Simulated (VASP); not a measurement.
VASP runs on NiSi$_{2}$ (fluorite) share one base input (PBE GGA, plane waves, VASP's PBE PAW potentials (set 64)) and change the settings named in each case.

### POSCAR
```
NiSi2
1.0
  0.0000000000   2.6902320000   2.7503790000
  2.7133950000   0.0000000000   2.7503790000
  2.7133950000   2.6902320000   0.0000000000
Si Ni
2 1
direct
  0.2500000000   0.2500000000   0.2500000000
  0.7500000000   0.7500000000   0.7500000000
 -0.0123180000   0.0123180000   0.0123180000
```

### INCAR
```
SYSTEM = NiSi2
PREC = Accurate; ENCUT = 400; LREAL = .FALSE.
LASPH = .TRUE.
EDIFF = 1E-6; NELM = 100; ALGO = Normal
LMAXMIX = 4
ISMEAR = 1; SIGMA = 0.1
GGA = PE
ISIF = 2
LWAVE = .FALSE.; LCHARG = .FALSE.
```

### KPOINTS
```
K-points
0
Gamma
9 9 9
0 0 0
```

POTCAR, in this order: Si Ni (PBE.64 set). Program: vasp_std.

```json
[
 {"change": "base run", "E(σ→0) (eV/atom)": "-5.7832", "pressure (GPa)": "1.30", "largest force (eV/Å)": "0.635", "−TS (eV)": "0.0006", "irreducible k-points": "125"},
 {"change": "KPOINTS 1×1×1 Γ-centred mesh", "E(σ→0) (eV/atom)": "2.0818", "pressure (GPa)": "129.21", "largest force (eV/Å)": "6.264", "−TS (eV)": "-0.0436", "irreducible k-points": "1"},
 {"change": "KPOINTS 5×5×5 Γ-centred mesh", "E(σ→0) (eV/atom)": "-5.7686", "pressure (GPa)": "1.08", "largest force (eV/Å)": "0.662", "−TS (eV)": "0.0005", "irreducible k-points": "27"},
 {"change": "KPOINTS 7×7×7 Γ-centred mesh", "E(σ→0) (eV/atom)": "-5.7868", "pressure (GPa)": "0.39", "largest force (eV/Å)": "0.642", "−TS (eV)": "-0.0008", "irreducible k-points": "64"},
 {"change": "KPOINTS 8×8×8 Γ-centred mesh", "E(σ→0) (eV/atom)": "-5.7807", "pressure (GPa)": "0.75", "largest force (eV/Å)": "0.639", "−TS (eV)": "-0.0013", "irreducible k-points": "95"},
 {"change": "KPOINTS 10×10×10 Γ-centred mesh", "E(σ→0) (eV/atom)": "-5.7823", "pressure (GPa)": "0.73", "largest force (eV/Å)": "0.638", "−TS (eV)": "-0.0010", "irreducible k-points": "171"},
 {"change": "KPOINTS 12×12×12 Γ-centred mesh", "E(σ→0) (eV/atom)": "-5.7814", "pressure (GPa)": "0.56", "largest force (eV/Å)": "0.626", "−TS (eV)": "0.0000", "irreducible k-points": "280"}
]
```

Left out are runs that ran out of time, are held back, or changed the cell or the kind of run, fixed moments of cells without a moment, rows past the twelfth, gaps on odd meshes, pressures of charged cells and columns that move by less than the noise.

The compound is NiSi2 in the fluorite structure. The cell was not relaxed at this level, it is distorted from the ideal structure. The run is not spin-polarised, so no magnetic state was tried.
